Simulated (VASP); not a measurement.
A hop in V (bcc): V into a V vacancy, in a supercell of 53 atoms. Nudged elastic band with 3 images between relaxed ends, without a climbing image, so the barrier is a lower bound. Method: PBE GGA, VASP's PBE PAW potentials (set 64) (plane waves; VASP). Settings: PREC = Normal, LREAL = Auto, ISYM = 0, 400 eV cut-off, 2×2×2 Monkhorst-Pack mesh, first-order Methfessel-Paxton smearing of 0.10 eV, potentials V.

First end (POSCAR):

```
V53
1.0
     8.934252    0.000000    0.000000
     0.000000    8.934252    0.000000
     0.000000    0.000000    8.934252
V
53
Direct
     0.000338    0.999524    0.999438
     0.336084    0.999843    0.999834
     0.664603    0.999890    0.999683
     0.000199    0.335583    0.999541
     0.000300    0.999923    0.335491
     0.168029    0.167683    0.167556
     0.331275    0.330914    0.999704
     0.331472    0.999904    0.330709
     0.500357    0.169485    0.168988
     0.669095    0.331092    0.999808
     0.669420    0.000274    0.330635
     0.832427    0.167619    0.167337
     0.000291    0.663999    0.999660
     0.000762    0.330852    0.330475
     0.169946    0.499862    0.169237
     0.331495    0.668558    0.999638
     0.000485    0.999619    0.663806
     0.169933    0.169265    0.499728
     0.343109    0.343105    0.342856
     0.500545    0.499843    0.155255
     0.669067    0.668802    0.000128
     0.331474    0.999928    0.668694
     0.500427    0.155368    0.499404
     0.657640    0.343063    0.342781
     0.831024    0.499809    0.169023
     0.669235    0.000470    0.668445
     0.830934    0.169604    0.499730
     0.000443    0.668694    0.330784
     0.168252    0.831600    0.167642
     0.000279    0.330825    0.668629
     0.155535    0.499763    0.500015
     0.344137    0.656644    0.343799
     0.500364    0.830402    0.169438
     0.168208    0.167658    0.831805
     0.343683    0.343515    0.656733
     0.657409    0.656418    0.343191
     0.832407    0.831884    0.167587
     0.500147    0.169397    0.830245
     0.656793    0.343886    0.656123
     0.845853    0.499980    0.499645
     0.832302    0.167717    0.831530
     0.000226    0.668826    0.668519
     0.169891    0.830306    0.499622
     0.169869    0.499868    0.830333
     0.344354    0.657047    0.656616
     0.500541    0.845709    0.499569
     0.500214    0.499978    0.845042
     0.656539    0.656199    0.655538
     0.830804    0.830706    0.499661
     0.830741    0.500174    0.830277
     0.168580    0.831769    0.831569
     0.500523    0.830706    0.830475
     0.832090    0.831696    0.831401
```

Last end:

```
V53
1.0
     8.934252    0.000000    0.000000
     0.000000    8.934252    0.000000
     0.000000    0.000000    8.934252
V
53
Direct
     0.001817    1.000922    1.000773
     0.333686    1.002838    1.002701
     0.665923    1.001065    1.001058
     0.003336    0.333221    1.002552
     0.003128    1.002859    0.333164
     0.176486    0.176569    0.176216
     0.333683    0.333405    0.988331
     0.333390    0.988662    0.332826
     0.491081    0.176504    0.175769
     0.664585    0.332972    1.002446
     0.664283    0.002751    0.332763
     0.833987    0.164275    0.164122
     0.001797    0.665205    1.001033
    -0.011375    0.333320    0.333367
     0.177643    0.489946    0.177371
     0.333994    0.663714    1.002316
     0.001821    1.000944    0.665109
     0.177047    0.176720    0.490349
     0.489577    0.489703    0.489202
     0.490622    0.490220    0.176501
     0.665570    0.665267    0.000793
     0.333631    1.002668    0.663702
     0.489961    0.176983    0.489292
     0.678949    0.333299    0.333120
     0.833892    0.502026    0.164090
     0.665596    0.001242    0.664774
     0.833544    0.164419    0.502011
     0.003135    0.663769    0.332968
     0.164867    0.833449    0.164052
     0.002751    0.333103    0.664020
     0.177392    0.489370    0.489879
     0.333795    0.678717    0.333268
     0.502717    0.833236    0.164003
     0.164879    0.164275    0.833524
     0.333809    0.333317    0.678571
     0.664410    0.663689    0.332492
     0.833752    0.833199    0.168768
     0.502557    0.164267    0.833343
     0.663967    0.333055    0.663284
     0.833671    0.502178    0.501868
     0.833849    0.168763    0.833100
     0.001389    0.665170    0.664894
     0.164499    0.833544    0.501902
     0.164844    0.502311    0.832945
     0.333699    0.664049    0.663441
     0.502578    0.833377    0.501753
     0.502803    0.502220    0.832777
     0.665576    0.665135    0.664748
     0.833438    0.833209    0.496995
     0.833530    0.497485    0.833052
     0.169635    0.833133    0.832969
     0.498080    0.833263    0.832959
     0.833538    0.832912    0.832709
```

Problem. Predict the energy profile and the barrier.

Solution. 
```csv
image,path length (Å),E − E(first end) (eV)
0,0.00,0.000
1,0.64,0.136
2,1.29,0.451
3,1.93,0.141
4,2.57,0.000
```
The highest image is number 2 (counting the first end as 0), 1.29 Å along the path. The barrier is 0.45 eV forward and 0.45 eV back; the ends differ by 0.00 eV.

The cell is a supercell with a defect, built from V (bcc): V into a V vacancy. The run is not spin-polarised, so no magnetic state was tried. The run is not spin-polarised, so no state with unpaired spins was tried.
